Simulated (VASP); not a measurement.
**Gd (Gadolinium) with PBEsol + U: from relaxation to properties**

What structure does Gd (Gadolinium) take at this level, and what are its properties? The steps: magnetic order: ferromagnetic, magnetic order: antiferromagnetic within the cell, magnetic order: antiferromagnetic, q = (0, 0, 1/2), magnetic order: antiferromagnetic, q = (1/2, 1/2, 1/2), magnetic order: antiferromagnetic, q = (1/2, 1/2, 0), the orders side by side, relaxing cell and atoms (PBEsol + U), second relaxation, single point with fields (PBEsol + U), band structure (PBEsol + U), total and projected DOS (PBEsol + U), zone-centre phonons (PBEsol + U) and self-consistent run (PBEsol + U), changed input. The start is a cell from a database of measured crystal structures.

Calculated with VASP 6.6.1; PBEsol, DFT+U (Gd f 5 eV), spin-polarised from a ferromagnetic start; plane waves and PAW (Gd), in the first sound run; inputs show where later runs differ.

This is a report of a sequence of runs, with most program output left out.

### Step 1. Starting point

It takes space group P6_3/mmc (No. 194, hexagonal). The conventional cell has a = 3.636 Å, b = 3.636 Å, c = 5.783 Å, α = 90.00°, β = 90.00°, γ = 120.00°. Nearest to Gd lie 12 Gd at 3.57 to 3.64 Å.

As a file:

```
Gd
1.0
     3.63600    0.00000    0.00000
    -1.81800    3.14887    0.00000
     0.00000    0.00000    5.78260
Gd
2
Direct
  0.33333 0.66667 0.25000
  0.66667 0.33333 0.75000
```

### Step 2. Magnetic order: ferromagnetic

The properties of a magnet depend on its order, so a few collinear patterns are compared first on the cell as listed, beginning with all moments parallel. PBEsol restores the gradient expansion of exchange and is tuned for the cells of solids. A Hubbard U penalises fractional filling of the localised shell, which semilocal functionals favour.

INCAR reads:

```
SYSTEM = Gd
PREC = Accurate
ENCUT = 450
EDIFF = 1E-06
NELM = 150
ISMEAR = 1
SIGMA = 0.2
LREAL = .FALSE.
ALGO = Normal
GGA = PS
NBANDS = 34
ISPIN = 2
MAGMOM = 7 7
LDAU = .TRUE.
LDAUTYPE = 2
LDAUL = 3
LDAUU = 5
LDAUJ = 0
LDAUPRINT = 1
LASPH = .TRUE.
LMAXMIX = 6
AMIX = 0.2
BMIX = 1E-04
AMIX_MAG = 0.8
BMIX_MAG = 1E-04
LORBIT = 11
LWAVE = .FALSE.
LCHARG = .FALSE.
KPAR = 4
ISIF = 2
```

POSCAR reads:

```
Gd
1.0
    3.6360000000      0.0000000000      0.0000000000
   -1.8180000000      3.1488683682      0.0000000000
    0.0000000000      0.0000000000      5.7826000000
Gd
2
Direct
    0.3333333333      0.6666666667      0.2500000000
    0.6666666667      0.3333333333      0.7500000000
```

KPOINTS reads:

```
Automatic mesh
0
Gamma
7 7 4
0 0 0
```

The projector-augmented-wave data sets are Gd (PBE family, release 64).

On the command line:

```sh
$ mpirun -np 4 vasp_std
```

Elapsed: 52 s, on 4 MPI ranks of Intel Xeon Platinum 8259CL at 2.50GHz (Skylake/Cascade Lake), shared host; peak memory 0.93 GiB; 2.7 min of CPU time.

The k-mesh is coarse for a metal. The PAW data sets were made with PBE, which is usual practice but a small mismatch for other functionals.

This step gave:

| Property | Result |
| --- | --- |
| SCF cycles | 16 |
| electrons | 36 |
| bands | 34 |
| irreducible k-points | 24 |
| symmetry operations | 24 |
| free energy (TOTEN) | -23.53 eV |
| energy at zero smearing | -23.53 eV |
| Fermi energy | 2.908 eV |
| pressure | -1.826 GPa |
| moment of the cell, from the last line of the log | 15.65 μB |
| metallic | yes |

Spin moment in the PAW sphere by atom:

| atom | spin moment in the PAW sphere (μB) |
| --- | --- |
| Gd1 | 7.13 |
| Gd2 | 7.13 |

The run ends ferromagnetic with a largest moment of 7.13 μB, and the mesh shows no gap.

### Step 3. Magnetic order: antiferromagnetic within the cell

This step: PBEsol, DFT+U (Gd f 5 eV), spin-polarised from an antiferromagnetic start; plane waves and PAW (Gd) (VASP 6.6.1).

Next, a pattern with opposite moments.

Changes to INCAR since step 2:

```diff
@@ -10,5 +10,5 @@
 GGA = PS
-NBANDS = 34
+NBANDS = 25
 ISPIN = 2
-MAGMOM = 7 7
+MAGMOM = 7 -7
 LDAU = .TRUE.
```

POSCAR is that of step 2.

KPOINTS is that of step 2.

On the command line:

```sh
$ mpirun -np 4 vasp_std
```

Elapsed: 52 s, on 4 MPI ranks; peak memory 0.87 GiB.

At this level the cell is under a tension of 2.2 GPa, so at these settings it is away from equilibrium.

Numbers from this step:

```yaml
scf_cycles: 19
bands: 25
free_energy_toten: -23.45 eV
energy_at_zero_smearing: -23.45 eV
fermi_energy: 2.853 eV
pressure: -2.177 GPa
```

Spin moment in the PAW sphere by atom:

| atom | spin moment in the PAW sphere (μB) |
| --- | --- |
| Gd1 | 7.06 |
| Gd2 | -7.06 |

The energy lies +38.6 meV an atom from the first pattern. The run ends antiferromagnetic with a largest moment of 7.06 μB, and the mesh shows no gap.

### Step 4. Magnetic order: antiferromagnetic, q = (0, 0, 1/2)

System of this step: Gd (Gadolinium). It takes space group P6_3/mmc (No. 194, hexagonal). The conventional cell has a = 3.636 Å, b = 3.636 Å, c = 5.783 Å, α = 90.00°, β = 90.00°, γ = 120.00°. Gd has 12 Gd at 3.57 to 3.64 Å nearest.

Next, a pattern with opposite moments, which needs a doubled cell; q is given in the reciprocal vectors of the primitive cell.

Changes to INCAR since step 3:

```diff
@@ -10,5 +10,5 @@
 GGA = PS
-NBANDS = 25
+NBANDS = 46
 ISPIN = 2
-MAGMOM = 7 -7
+MAGMOM = 7 -7 7 -7
 LDAU = .TRUE.
```

POSCAR reads:

```
Gd
1.0
    3.6360000000      0.0000000000      0.0000000000
   -1.8180000000      3.1488683682      0.0000000000
    0.0000000000      0.0000000000     11.5652000000
Gd
4
Direct
    0.3333333333      0.6666666667      0.1250000000
    0.3333333333      0.6666666667      0.6250000000
    0.6666666667      0.3333333333      0.3750000000
    0.6666666667      0.3333333333      0.8750000000
```

KPOINTS reads:

```
Automatic mesh
0
Gamma
7 7 2
0 0 0
```

On the command line:

```sh
$ mpirun -np 4 vasp_std
```

Run time: 3 min. Hardware: 4 MPI ranks; peak memory 1.4 GiB.

Numbers from this step:

```
SCF cycles              : 30
electrons               : 72
bands                   : 46
irreducible k-points    : 16
symmetry operations     : 12
free energy (TOTEN)     : -46.95 eV
energy at zero smearing : -46.94 eV
Fermi energy            : 2.913 eV
pressure                : -1.570 GPa
```

Spin moment in the PAW sphere by atom:

| atom | spin moment in the PAW sphere (μB) |
| --- | --- |
| Gd1 | 7.10 |
| Gd2 | -7.10 |
| Gd3 | 7.10 |
| Gd4 | -7.10 |

Force by atom:

| atom | x (eV/Å) | y (eV/Å) | z (eV/Å) | size |
| --- | --- | --- | --- | --- |
| Gd1 | 0.0000 | 0.0000 | 0.0519 | 0.0519 |
| Gd2 | 0.0000 | 0.0000 | 0.0519 | 0.0519 |
| Gd3 | 0.0000 | 0.0000 | -0.0519 | 0.0519 |
| Gd4 | 0.0000 | 0.0000 | -0.0519 | 0.0519 |

The energy lies +29.9 meV an atom from the first pattern. The run ends antiferromagnetic with a largest moment of 7.10 μB, and the mesh shows no gap.

### Step 5. Magnetic order: antiferromagnetic, q = (1/2, 1/2, 1/2)

INCAR is that of step 4.

POSCAR reads:

```
Gd
1.0
    7.2720000000      0.0000000000      0.0000000000
    1.8180000000      3.1488683682      0.0000000000
    3.6360000000      0.0000000000      5.7826000000
Gd
4
Direct
    0.7083333333      0.6666666667      0.2500000000
    0.2083333333      0.6666666667      0.2500000000
    0.7916666667      0.3333333333      0.7500000000
    0.2916666667      0.3333333333      0.7500000000
```

KPOINTS reads:

```
Automatic mesh
0
Gamma
7 7 7
0 0 0
```

On the command line:

```sh
$ mpirun -np 4 vasp_std
```

The job ended after 15 min (4 MPI ranks; peak memory 3.1 GiB; 49 min of CPU time).

At this level the cell is under a tension of 2.0 GPa, so at these settings it is away from equilibrium.

This step gave:

```
irreducible k-points    : 100
symmetry operations     : 4
free energy (TOTEN)     : -46.87 eV
energy at zero smearing : -46.86 eV
Fermi energy            : 2.867 eV
pressure                : -2.022 GPa
```

Spin moment in the PAW sphere by atom:

| atom | spin moment in the PAW sphere (μB) |
| --- | --- |
| Gd1 | 7.05 |
| Gd2 | -7.05 |
| Gd3 | 7.05 |
| Gd4 | -7.05 |

Force by atom:

| atom | x (eV/Å) | y (eV/Å) | z (eV/Å) | size |
| --- | --- | --- | --- | --- |
| Gd1 | -0.0140 | 0.0081 | -0.0636 | 0.0656 |
| Gd2 | -0.0140 | 0.0081 | -0.0636 | 0.0656 |
| Gd3 | 0.0140 | -0.0081 | 0.0636 | 0.0656 |
| Gd4 | 0.0140 | -0.0081 | 0.0636 | 0.0656 |

The energy lies +49.2 meV an atom from the first pattern. The run ends antiferromagnetic with a largest moment of 7.05 μB, and the mesh shows no gap.

### Step 6. Magnetic order: antiferromagnetic, q = (1/2, 1/2, 0)

INCAR is that of step 5.

POSCAR reads:

```
Gd
1.0
    7.2720000000      0.0000000000      0.0000000000
    1.8180000000      3.1488683682      0.0000000000
    0.0000000000      0.0000000000      5.7826000000
Gd
4
Direct
    0.8333333333      0.6666666667      0.2500000000
    0.3333333333      0.6666666667      0.2500000000
    0.1666666667      0.3333333333      0.7500000000
    0.6666666667      0.3333333333      0.7500000000
```

KPOINTS reads:

```
Automatic mesh
0
Gamma
7 7 4
0 0 0
```

On the command line:

```sh
$ mpirun -np 4 vasp_std
```

Wall time 5.4 min (4 MPI ranks); peak memory 2 GiB.

At this level the cell is under a tension of 2.1 GPa, so at these settings it is away from equilibrium.

Numbers from this step:

* irreducible k-points: 48
* symmetry operations: 8
* free energy (TOTEN): -46.81 eV
* energy at zero smearing: -46.81 eV
* Fermi energy: 2.854 eV
* pressure: -2.149 GPa

The energy lies +63.4 meV an atom from the first pattern. The run ends antiferromagnetic with a largest moment of 7.03 μB, and the mesh shows no gap.

### Step 7. The orders side by side

This step: collinear orders at PBEsol, DFT+U (Gd f 5 eV); plane waves and PAW (VASP 6.6.1).

Derived from the runs above.

Patterns, by row:

| start | atoms | energy less that of the first (meV/atom) | largest site moment (μB) | end state |
| --- | --- | --- | --- | --- |
| ferromagnetic | 2 | 0 | 7.13 | ferromagnetic |
| antiferromagnetic within the cell | 2 | 38.6 | 7.06 | antiferromagnetic |
| antiferromagnetic, q = (0, 0, 1/2) | 4 | 29.9 | 7.1 | antiferromagnetic |
| antiferromagnetic, q = (1/2, 1/2, 1/2) | 4 | 49.2 | 7.05 | antiferromagnetic |
| antiferromagnetic, q = (1/2, 1/2, 0) | 4 | 63.4 | 7.03 | antiferromagnetic |

The session goes on in the lowest magnetic state found: ferromagnetic. The next one lies 29.9 meV an atom higher.

### Step 8. Relaxing cell and atoms (PBEsol + U)

This step: PBEsol, DFT+U (Gd f 5 eV), spin-polarised from a ferromagnetic start; plane waves and PAW (Gd) (VASP 6.6.1).

System of this step: Gd (Gadolinium). Symmetry: P6_3/mmc, No. 194, hexagonal system. The conventional cell has a = 3.636 Å, b = 3.636 Å, c = 5.783 Å, α = 90.00°, β = 90.00°, γ = 120.00°. Nearest to Gd lie 12 Gd at 3.57 to 3.64 Å.

Properties are meant for the cell that this level of theory prefers, so cell and atoms are relaxed first (ISIF = 3) until forces and stress are small; EDIFFG sets the threshold.

Changes to INCAR since step 6:

```diff
@@ -10,5 +10,5 @@
 GGA = PS
-NBANDS = 46
+NBANDS = 34
 ISPIN = 2
-MAGMOM = 7 -7 7 -7
+MAGMOM = 7.13 7.13
 LDAU = .TRUE.
@@ -29,2 +29,5 @@
 KPAR = 4
-ISIF = 2
+IBRION = 2
+NSW = 60
+ISIF = 3
+EDIFFG = -0.01
```

POSCAR reads:

```
Gd
1.0
    3.6360000000      0.0000000000      0.0000000000
   -1.8180000000      3.1488683682      0.0000000000
    0.0000000000      0.0000000000      5.7826000000
Gd
2
Direct
    0.3333333333      0.6666666667      0.2500000000
    0.6666666667      0.3333333333      0.7500000000
```

KPOINTS is that of step 6.

On the command line:

```sh
$ mpirun -np 4 vasp_std
```

It took 1.8 min on 4 MPI ranks; peak memory 0.94 GiB.

The magnetic order is the lowest of the few collinear ones that converged above; longer or canted patterns were not tried. The run keeps the 24 symmetry operations of its start, so it cannot find a distortion of lower symmetry.

Relaxation path:

| step | energy less that of the first step (eV) | largest force (eV/Å) | pressure (GPa) | volume (Å³) |
| --- | --- | --- | --- | --- |
| 1 | 0.0000 | 0.0000 | -1.80 | 66.21 |
| 2 | -0.0147 | 0.0000 | 0.38 | 62.71 |
| 3 | -0.0156 | 0.0000 | 0.01 | 63.37 |

| conventional cell, symmetrised | before | after | change |
| --- | --- | --- | --- |
| a (Å) | 3.636 | 3.583 | -1.5 % |
| b (Å) | 3.636 | 3.583 | -1.5 % |
| c (Å) | 5.783 | 5.700 | -1.4 % |
| volume (Å³/atom) | 33.10 | 31.68 | -4.3 % |

The relaxed structure:

```
Gd
1.0
     3.58297    0.00000    0.00000
    -1.79149    3.10295    0.00000
     0.00000    0.00000    5.69981
Gd
2
Direct
  0.33333 0.66667 0.25000
  0.66667 0.33333 0.75000
```

This step gave:

* electrons: 36
* bands: 34
* irreducible k-points: 24
* symmetry operations: 24
* free energy (TOTEN): -23.55 eV
* energy at zero smearing: -23.55 eV
* Fermi energy: 3.107 eV
* pressure: 0.01371 GPa
* moment of the cell, from the last line of the log: 15.61 μB
* SCF cycles over all ionic steps: 44

Spin moment in the PAW sphere by atom:

| atom | spin moment in the PAW sphere (μB) |
| --- | --- |
| Gd1 | 7.13 |
| Gd2 | 7.13 |

It ends with forces that vanish by symmetry and a pressure of 0.01 GPa.

### Step 9. Second relaxation

A relaxation keeps the plane waves of the cell it began with, so it is repeated from the new cell, on a basis made for it.

INCAR is that of step 8.

POSCAR reads:

```
Gd
1.0
    3.5829727779      0.0000000000      0.0000000000
   -1.7914863890      3.1029454468      0.0000000000
    0.0000000000      0.0000000000      5.6998135725
Gd
2
Direct
    0.3333333333      0.6666666667      0.2500000000
    0.6666666667      0.3333333333      0.7500000000
```

KPOINTS is that of step 8.

On the command line:

```sh
$ mpirun -np 4 vasp_std
```

Wall time 3.8 min (4 MPI ranks); peak memory 1 GiB.

Little changed from the start: no atom moved by 0.005 Å and no cell edge by 0.1 %.

This step gave:

| Property | Result |
| --- | --- |
| free energy (TOTEN) | -23.54 eV |
| energy at zero smearing | -23.54 eV |
| Fermi energy | 3.115 eV |
| pressure | -0.005627 GPa |
| SCF cycles over all ionic steps | 87 |

It ends with forces that vanish by symmetry and a pressure of -0.01 GPa.

### Step 10. Single point with fields (PBEsol + U)

A single point on the relaxed cell gives a clean self-consistent state, with density, ELF and potential written out.

Changes to INCAR since step 9:

```diff
@@ -27,7 +27,5 @@
 LWAVE = .FALSE.
-LCHARG = .FALSE.
-KPAR = 4
-IBRION = 2
-NSW = 60
-ISIF = 3
-EDIFFG = -0.01
+LCHARG = .TRUE.
+ISIF = 2
+LELF = .TRUE.
+LVHAR = .TRUE.
```

POSCAR reads:

```
Gd
1.0
    3.5811254439      0.0000000000      0.0000000000
   -1.7905627220      3.1013456086      0.0000000000
    0.0000000000      0.0000000000      5.6956788021
Gd
2
Direct
    0.3333333333      0.6666666667      0.2500000000
    0.6666666667      0.3333333333      0.7500000000
```

KPOINTS is that of step 9.

On the command line:

```sh
$ mpirun -np 4 vasp_std
```

Run time: 42 s. Hardware: 4 MPI ranks; peak memory 0.58 GiB; 2.8 min of CPU time.

With spin, VASP writes an ELF for each channel.

Numbers from this step:

| Quantity | Value |
| --- | --- |
| SCF cycles | 17 |
| bands | 36 |
| pressure | -0.04402 GPa |

Valence electrons inside each PAW sphere by angular momentum. Sphere charges, by row:

| atom | s (e) | p (e) | d (e) | f (e) | tot (e) |
| --- | --- | --- | --- | --- | --- |
| Gd1 | 2.076 | 5.549 | 0.625 | 6.927 | 15.18 |
| Gd2 | 2.076 | 5.549 | 0.625 | 6.927 | 15.18 |

Spin density in the ac plane at fractional y = 0.333, with atoms of Gd within 0.2 Å of it.

Ten even steps from '_' (0 e/Å³) to '@' (13 e/Å³), each cell a mean:
```
____________________________
____________________________
__________________..________
______________..--++==..____
______________::**@@%%--____
______________::**@@%%==____
______________..--++++::____
________________......______
____________________________
____________________________
____________________________
____________________________
____________________________
____________________________
____________________________
____________________________
____________________________
____________________________
____________________________
____________________________
____________________________
____________________________
```
Columns run along a (3.6 Å), rows up along c (5.7 Å). Atoms in or near the plane, at fractional coordinates: Gd at (0.67, 0.75).

Valence density in the ac plane at fractional y = 0.333, with atoms of Gd within 0.2 Å of it. It is the smooth field of the valence electrons, not physical close to the nuclei.

Values in e/Å³, 22 rows by 14 columns, each cell a mean:
```
 0  0  0  0  0  0  0  0  0  0  0  0  0  0
 0  0  0  0  0  0  0  1  1  1  1  1  0  0
 0  0  0  0  0  0  1  1  2  3  3  2  1  0
 0  0  0  0  0  0  1  3  7  9  8  5  2  1
 0  0  0  0  0  1  2  5 10 12 11  7  3  1
 0  0  0  0  0  1  2  6 10 13 12  8  3  1
 0  0  0  0  0  0  1  4  7  9  9  5  2  1
 0  0  0  0  0  0  1  2  3  5  4  2  1  0
 0  0  0  0  0  0  0  1  1  1  1  1  0  0
 0  0  0  0  0  0  0  0  0  0  0  0  0  0
 0  0  0  0  0  0  0  0  0  0  0  0  0  0
 0  0  0  0  0  0  0  0  0  0  0  0  0  0
 0  0  0  0  0  0  0  0  0  0  0  0  0  0
 0  0  0  0  0  0  0  0  0  0  0  0  0  0
 0  0  0  0  0  0  0  0  0  0  0  0  0  0
 0  0  1  1  0  0  0  0  0  0  0  0  0  0
 0  0  1  1  0  0  0  0  0  0  0  0  0  0
 0  0  0  0  0  0  0  0  0  0  0  0  0  0
 0  0  0  0  0  0  0  0  0  0  0  0  0  0
 0  0  0  0  0  0  0  0  0  0  0  0  0  0
 0  0  0  0  0  0  0  0  0  0  0  0  0  0
 0  0  0  0  0  0  0  0  0  0  0  0  0  0
```
Columns run along a (3.6 Å), rows up along c (5.7 Å). Atoms in or near the plane, at fractional coordinates: Gd at (0.67, 0.75).

Electrostatic potential energy in the ac plane at fractional y = 0.333, with atoms of Gd within 0.2 Å of it. With pseudopotentials it is smooth inside the atoms' cores, unlike the true potential.

Values in eV, 22 rows by 14 columns, each cell a mean:
```
  0   1   2   2   1   0  -2  -5  -7  -7  -7  -6  -3  -1
 -1   1   2   1   0  -2  -6 -10 -12 -13 -13 -11  -8  -4
 -2   0   1   1  -1  -5 -10 -14 -15 -15 -15 -14 -12  -8
 -5  -1   0   0  -3  -8 -13 -15 -15 -15 -15 -15 -14 -11
 -6  -2   0  -1  -4 -10 -14 -15 -15 -15 -15 -15 -15 -12
 -6  -2   0  -1  -4 -10 -14 -15 -15 -15 -15 -15 -15 -13
 -5  -1   0   0  -3  -8 -13 -15 -15 -15 -15 -15 -14 -11
 -3   0   1   0  -2  -6 -11 -14 -15 -15 -15 -15 -13  -9
 -1   1   2   1   0  -3  -7 -11 -13 -14 -14 -12  -9  -5
  0   1   2   2   1  -1  -3  -6  -8  -9  -8  -6  -4  -2
  1   1   1   1   1   0   0  -1  -2  -3  -3  -2  -1   0
  0   0   0   0   0   0   0   0   0   0   0   0   0   0
 -1  -2  -2  -2  -1  -1   0   1   1   2   2   1   1   0
 -3  -5  -6  -6  -4  -2  -1   1   2   2   2   1   0  -1
 -6  -8  -9  -9  -7  -4  -2   1   2   2   2   1  -1  -3
 -7 -10 -11 -10  -8  -5  -2   0   1   2   2   1  -1  -4
 -8 -10 -11 -10  -9  -6  -2   0   1   2   2   1  -1  -4
 -6  -9 -10  -9  -7  -5  -2   0   2   2   2   1  -1  -3
 -4  -6  -7  -7  -5  -3  -1   1   2   2   2   1   0  -2
 -2  -2  -3  -3  -2  -1   0   1   2   2   2   1   1   0
  0   0   0   0   0   0   1   1   1   1   1   1   1   0
  1   1   1   1   1   1   0  -1  -1  -2  -1  -1   0   0
```
Columns run along a (3.6 Å; values clipped at the 3rd and 97th percentile), rows up along c (5.7 Å). Atoms in or near the plane, at fractional coordinates: Gd at (0.67, 0.75).

In this run the pressure is -0.04 GPa, small enough to go on.

(Part 1 of 2 ends here.)

[Lines on the potential files, build, host, timing and source positions are cut from VASP's logs without a mark.]

[Logs are printed without paths, hosts, clocks, repeated set-up lines and the standing remarks that a program may print on its own settings, such as how far it seeks lower states.]

[Hosts, paths, dates, database ids (printed as entryN), source tags and the programs' standing remarks are cut or masked in the printed files.]

[A measured line is paired with the nearest computed mode of its activity, which favours agreement.]

[In band tables of VASP the shares of atoms and orbitals are scaled to a sum of 1 inside the atoms' spheres.]
